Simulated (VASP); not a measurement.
# VS (relaxed from the CsCl type structure, space group Pm-3m): computed properties

Computed with PBEsol GGA, VASP's PBE PAW potentials (set 64) (plane waves; VASP).

For VS, the space group comes out as Pm-3m (221), the cell is a = 2.8891 Å, b = 2.8891 Å, c = 2.8891 Å, α = 90.00°, β = 90.00°, γ = 90.00° and the volume per atom comes out as 12.06 Å^3/atom. The band gap (over mesh and band path) is none (metal, semimetal or under 0.01 eV) and the density comes out as 5.72 g/cm³.

```xyz
2
Lattice="2.8891 0.0000 0.0000 0.0000 2.8891 0.0000 0.0000 0.0000 2.8891" Properties=species:S:1:pos:R:3 pbc="T T T"
V      0.0000     0.0000     0.0000
S      1.4445     1.4445     1.4445
```

The structure was generated: VS was put into the CsCl type type (Pm-3m), which need not be its known phase. It was relaxed first, which changed the volume by -36 %. Symmetry was kept, so distortions that lower it aren't found.
